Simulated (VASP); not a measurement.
VASP runs on FeO (rock salt, AFM-II order) share one base input (PBE GGA, plane waves, VASP's PBE PAW potentials (set 64)) and change the settings named in each case.

**INCAR**
```
LMAXMIX = 4   # l cut-off of mixed one-centre charges
LORBIT = 10
ISMEAR = 0   # Gaussian
ISPIN = 2
NELM = 100
LCHARG = .FALSE.
PREC = Accurate
SIGMA = 0.05
LWAVE = .FALSE.
EDIFF = 1E-6
ALGO = Normal   # blocked Davidson
LREAL = .FALSE.
ENCUT = 520
ISIF = 2   # forces and stress, cell fixed
MAGMOM = 4.0 -4.0 0.0 0.0
LASPH = .TRUE.
GGA = PE   # PBE
SYSTEM = FeO
```

**POSCAR**
```
FeO
1
    4.4166000000     2.2083000000     2.2083000000
    2.2083000000     4.4166000000     2.2083000000
    2.2083000000     2.2083000000     4.4166000000
Fe O
2 2
Direct
  0.0000000000   0.0000000000   0.0000000000
  0.5000000000   0.5000000000   0.5000000000
  0.2500000000   0.2500000000   0.2500000000
  0.7500000000   0.7500000000   0.7500000000
```

### KPOINTS
```
Automatic mesh
0
Gamma
8 8 8
0 0 0
```

POTCAR, in this order: Fe O (PBE.64 set). Program: vasp_std.

```tsv
change	pressure (GPa)	−TS (eV)	electronic steps
base run	-12.26	-0.0070	17
EDIFF = 1E-2	-14.65	-0.0072	11
EDIFF = 1E-3	-12.57	-0.0071	12
EDIFF = 1E-4	-12.48	-0.0071	14
EDIFF = 1E-5	-12.54	-0.0070	15
EDIFF = 1E-8	-12.28	-0.0070	20
```

The pressure at EDIFF = 1E-2 is not converged: the electronic loop stopped too early. It shows the error of a loose threshold, not a property of FeO, and its exact size depends on where the loop stops. The tightest run gives -12.28 GPa.

Left out are runs that ran out of time, are held back, or changed the cell or the kind of run, fixed moments of cells without a moment, rows past the twelfth, gaps on odd meshes, pressures of charged cells and columns that move by less than the noise.

The compound is FeO in the rock salt, AFM-II order structure. The cell was not relaxed at this level. The spin order is the one that the start imposed; others were not tried in this run.
